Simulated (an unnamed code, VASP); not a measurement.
# MoS2 (2H-MoS2 bilayer, 2H (AA')): VASP beside the unnamed code, part 2 of 2

One calculation is typed for both programs; each brings its own data sets. How far apart do they land? Of the first pair: The structure shown is the start of the unnamed-code relaxation below; VASP solves that cell, so the two are compared at the walk's first step.

VASP 6.6.1 and the unnamed code.

So far: Set-up; the unnamed code: relaxation, PBE with D3(BJ); VASP: single point, PBE with D3(BJ), start cell, pair 1.

## 3. VASP: single point, PBE with D3(BJ), start cell, pair 1 (continued)

Level of this step: PBE with D3(BJ), no spin polarisation; plane waves and PAW (S, Mo_sv) (VASP).

Numbers of over 12 decimals in the logs are rounded to 6 here.

OUTCAR, selected parts (step 3):

```text
ion  position               nearest neighbor table
   1  0.333  0.667  0.405-   5 2.46   5 2.46   5 2.46
   2  0.333  0.667  0.470-   5 2.46   5 2.46   5 2.46
   3  1.000  0.000  0.530-   6 2.46   6 2.46   6 2.46
   4  1.000  0.000  0.595-   6 2.46   6 2.46   6 2.46
   5  1.000  0.000  0.437-   1 2.46   1 2.46   1 2.46   2 2.46   2 2.46   2 2.46
   6  0.333  0.667  0.563-   4 2.46   4 2.46   4 2.46   3 2.46   3 2.46   3 2.46

  LATTYP: Found a hexagonal cell.
 ALAT       =     3.1800000000
 C/A-ratio  =    15.7311933962

 Subroutine GETGRP returns: Found 12 space group operations
 (whereof  6 operations were pure point group operations)

The static configuration has the point symmetry C_3v.
 The point group associated with its full space group is D_3d.

 Found     19 irreducible k-points:

   k-points           NKPTS =     19   k-points in BZ     NKDIM =     19   number of bands    NBANDS=     32

   dimension x,y,z NGX =    24 NGY =   24 NGZ =  336
   dimension x,y,z NGXF=    48 NGYF=   48 NGZF=  672

   ENCUT  =  400.0 eV  29.40 Ry    5.42 a.u.   5.19  5.19 81.58*2*pi/ulx,y,z

   NELECT =      52.0000    total number of electrons

 k-points in reciprocal lattice and weights: Automatic mesh
   0.00000000  0.00000000  0.00000000       0.007
   0.08333333  0.00000000  0.00000000       0.042
   0.16666667 -0.00000000  0.00000000       0.042
   0.25000000  0.00000000  0.00000000       0.042
   0.33333333  0.00000000  0.00000000       0.042
   0.41666667  0.00000000  0.00000000       0.042
   0.50000000  0.00000000  0.00000000       0.021
   0.08333333  0.08333333  0.00000000       0.042
   0.16666667  0.08333333  0.00000000       0.083
[...]
0.33333333  0.25000000  0.00000000       0.083
   0.33333333  0.33333333  0.00000000       0.014

 dipolmoment           0.000000      0.000000     -0.000000 electrons x Angstroem

 average (electrostatic) potential at core
       1 -94.0269       2 -94.0441       3 -94.0441       4 -94.0269       5 -84.4302
       6 -84.4302

 E-fermi :  -1.9181

 k-point     1 :       0.0000    0.0000    0.0000
  band No.  band energies     occupation
    ...
     22      -3.9834      2.00000
     23      -3.9578      2.00000
     24      -3.9578      2.00000
     25      -3.1659      2.00000
     26      -2.5276      1.99999
     27      -0.0691      0.00000
     28      -0.0684      0.00000
     29      -0.0337      0.00000
     30      -0.0329      0.00000
     31       0.0190      0.00000
    ...

 k-point     2 :       0.0833    0.0000    0.0000
  band No.  band energies     occupation
    ...
     22      -4.1195      2.00000
     23      -3.9281      2.00000
     24      -3.7076      2.00000
     25      -3.1695      2.00000
     26      -2.6428      2.00000
     27      -0.2296      0.00000
     28      -0.1992      0.00000
     29      -0.1787      0.00000
     30      -0.1477      0.00000
     31      -0.1173      0.00000
    ...

 k-point     3 :       0.1667   -0.0000    0.0000
  band No.  band energies     occupation
    ...
     22      -4.4995      2.00000
     23      -4.0317      2.00000
     24      -3.7231      2.00000
     25      -3.2707      2.00000
     26      -3.0348      2.00000
     27      -0.7527      0.00000
     28      -0.5273      0.00000
     29      -0.3592      0.00000
     30      -0.2833      0.00000
     31      -0.2457      0.00000
    ...

 Edisp (eV)   -2.15697

  Total      -4.42476    -4.42477    -8.64691    -0.00000    -0.00000     0.00000
  in kB     -16.18181   -16.18181   -31.62263    -0.00000    -0.00000     0.00000
  external pressure =      -21.33 kB  Pullay stress =        0.00 kB

  energy-cutoff  :      400.00
  volume of cell :      438.10
      direct lattice vectors                 reciprocal lattice vectors
     3.180000000  0.000000000  0.000000000     0.314465409  0.181556674  0.000000000
    -1.590000000  2.753961000  0.000000000     0.000000000  0.363113348  0.000000000
     0.000000000  0.000000000 50.025195000     0.000000000  0.000000000  0.019989927

 POSITION                                       TOTAL-FORCE (eV/Angst)
 -----------------------------------------------------------------------------------
     -0.00000      1.83597     20.25000         0.000000     -0.000000      1.257553
     -0.00000      1.83597     23.51260        -0.000000      0.000000     -1.239281
      3.18000      0.00000     26.51260         0.000000     -0.000000      1.239281
      3.18000      0.00000     29.77520        -0.000000      0.000000     -1.257553
      3.18000      0.00000     21.88130         0.000000      0.000000      0.023160
     -0.00000      1.83597     28.14390        -0.000000      0.000000     -0.023160
 -----------------------------------------------------------------------------------
    total drift:                                0.000001      0.000001     -0.000000

  FREE ENERGIE OF THE ION-ELECTRON SYSTEM (eV)
  ---------------------------------------------------
  free  energy   TOTEN  =       -45.6541116016 eV

  energy  without entropy=      -45.6541114188  energy(sigma->0) =      -45.65411151

 vacuum level on the upper side and lower side of the slab         3.111         3.111

 total charge
# of ion       s       p       d       tot
------------------------------------------
    1        1.365   2.308   0.000   3.673
    2        1.367   2.307   0.000   3.673
    3        1.367   2.307   0.000   3.673
    4        1.365   2.308   0.000   3.673
    5        2.275   6.198   3.859  12.333
    6        2.275   6.198   3.859  12.333
--------------------------------------------------
tot         10.014  21.627   7.719  39.359

[... 3 further parts left out ...]
```

This run has no spin polarisation, so a moment on Mo, if there is one, isn't seen.

## 4. Differences

Known differences besides the potentials themselves: the unnamed code cuts the interaction across the vacuum, VASP repeats the sheet with a dipole correction (LDIPOL); the cutoff is 420 eV in the unnamed code and 400 eV in VASP. Total energies have different zeros and are not compared.

Forces (eV/Å; atoms numbered as in POSCAR):

```
atom       unnamed x, y, z          VASP x, y, z
  S1   0.000, 0.000, 1.253   0.000, 0.000, 1.258
  S2  0.000, 0.000, -1.234  0.000, 0.000, -1.239
  S3   0.000, 0.000, 1.234   0.000, 0.000, 1.239
  S4  0.000, 0.000, -1.253  0.000, 0.000, -1.258
 Mo5   0.000, 0.000, 0.024   0.000, 0.000, 0.023
 Mo6  0.000, 0.000, -0.024  0.000, 0.000, -0.023
```

The forces differ by 2.3 meV/Å r.m.s., which is 0.4 % of the r.m.s. force of 0.589 eV/Å (both taken over all components). Where the cell holds vacuum, a pressure given here is an average over it and none of the material.

## 5. The unnamed code: relaxation, PBE with D3(BJ)

This run makes the geometry at which the two programs are then compared.

The structure compared here is the end of the unnamed-code relaxation.

This is the run of step 2 again, met here at its other cell.

## 6. VASP: single point, PBE with D3(BJ), relaxed cell, pair 2

The same cell, functional, mesh and smearing now go to VASP, with its own data sets.

Contents of INCAR:

```
SYSTEM = MoS2
PREC = Accurate
ENCUT = 400
EDIFF = 1E-06
NELM = 120
ISMEAR = -1
SIGMA = 0.05
LREAL = .FALSE.
ALGO = Normal
GGA = PE
IVDW = 12
NBANDS = 32
LASPH = .TRUE.
LORBIT = 11
LWAVE = .FALSE.
LCHARG = .FALSE.
ISIF = 2
LDIPOL = .TRUE.
IDIPOL = 3
DIPOL = 0.5 0.5 0.5
LVHAR = .TRUE.
GGA_COMPAT = .FALSE.
EFERMI = MIDGAP
NELMDL = -8
KPAR = 2
```

Contents of POSCAR:

```
MoS2
1.0
    3.1517751255      0.0000000000      0.0000000000
   -1.5758875628      2.7295173257      0.0000000000
    0.0000000000      0.0000000000     50.0251954735
S Mo
4 2
Direct
    0.3333333333      0.6666666666      0.4080982288
    0.3333333333      0.6666666666      0.4707390458
    0.9999999999      1.0000000000      0.5292609542
    0.9999999999      1.0000000000      0.5919017712
    0.9999999999      1.0000000000      0.4394338935
    0.3333333333      0.6666666666      0.5605661065
```

Contents of KPOINTS:

```
Automatic mesh
0
Gamma
12 12 1
0 0 0
```

The projector-augmented-wave data sets are S and Mo_sv (PBE family, release 64).

Run with:

```sh
$ mpirun -np 2 vasp_std
```

Output:

```text
[banner, memory and clock lines left out]
running    2 mpi-ranks, on    1 nodes
[...]
LDA part: xc-table for (Slater+PW92), standard interpolation
 [... a notice as in an earlier step ...]

 POSCAR, INCAR and KPOINTS ok, starting setup
[...]
entering main loop
       N       E                     dE             d eps       ncg     rms          rms(c)
DAV:   1     0.396925970179E+03    0.39693E+03   -0.23112E+04  1632   0.103E+03
DAV:   2    -0.987433960028E+01   -0.40680E+03   -0.39811E+03  1720   0.271E+02
DAV:   3    -0.457096921578E+02   -0.35835E+02   -0.35636E+02  1496   0.779E+01
DAV:   4    -0.465138116490E+02   -0.80412E+00   -0.79979E+00  1592   0.127E+01
[...]
DAV:  26    -0.436134806764E+02   -0.23177E-05   -0.50758E-08   784   0.599E-04    0.330E-04
DAV:  27    -0.436134824044E+02   -0.17279E-05   -0.56816E-08   816   0.543E-04    0.928E-05
DAV:  28    -0.436134831936E+02   -0.78924E-06   -0.21643E-08   744   0.336E-04
   1 F= -.45865480E+02 E0= -.45865480E+02  d E =-.305120E-06
```

Parts of OUTCAR (step 6):

```text
 Edisp (eV)   -2.25200

  Total      -0.26295    -0.26295    -0.30062     0.00000     0.00000     0.00000
  in kB      -0.97894    -0.97894    -1.11919     0.00000     0.00000     0.00000
  external pressure =       -1.03 kB  Pullay stress =        0.00 kB

 POSITION                                       TOTAL-FORCE (eV/Angst)
 -----------------------------------------------------------------------------------
     -0.00000      1.81968     20.41519         0.000000      0.000000      0.009498
     -0.00000      1.81968     23.54881        -0.000000     -0.000000     -0.010847
      3.15178      0.00000     26.47638         0.000000      0.000000      0.010847
      3.15178      0.00000     29.61000         0.000000      0.000000     -0.009498
      3.15178      0.00000     21.98277        -0.000000     -0.000000     -0.000117
     -0.00000      1.81968     28.04243         0.000000      0.000000      0.000117
 -----------------------------------------------------------------------------------
    total drift:                                0.000001      0.000001     -0.000000

  FREE ENERGIE OF THE ION-ELECTRON SYSTEM (eV)
  ---------------------------------------------------
  free  energy   TOTEN  =       -45.8654799193 eV

  energy  without entropy=      -45.8654796142  energy(sigma->0) =      -45.86547977

[... 1 part as in an earlier step ...]

[... 2 further parts left out ...]
[key lines of the parts left out:]
E-fermi :  -1.6776
```

## 7. Differences

The two programs side by side:

```
              quantity  unnamed  VASP  difference
gap on the k mesh (eV)   1.211  1.225      -0.014
```

The largest component of a force difference here is 11 meV/Å. A gap on the mesh is an upper bound, since the band edges may lie between its points. Where the cell holds vacuum, a pressure given here is an average over it and none of the material.

## 8. Results

| Property | Result |
| --- | --- |
| r.m.s. force difference (single point, PBE with D3(BJ), start cell, pair 1) | 0.39 % of the r.m.s. force |
| difference in gap on the k mesh (single point, PBE with D3(BJ), relaxed cell, pair 2) | -0.014 eV |

**Reading.** The difference in gap on the k mesh is -0.014 eV (single point, PBE with D3(BJ), relaxed cell, pair 2), within the 0.08 eV picked in this series as the mark of a large difference. How closely two codes agree says nothing of how well the functional describes the real material.

[Lines on the potential files, build, host, timing and source positions are cut from VASP's logs without a mark.]

[Logs are printed without paths, hosts, clocks, repeated set-up lines and the standing remarks that a program may print on its own settings, such as how far it seeks lower states.]

[Hosts, paths, dates, database ids (printed as entryN), source tags and the programs' standing remarks are cut or masked in the printed files.]

[VASP runs that did not converge can be left out without a line of their own.]
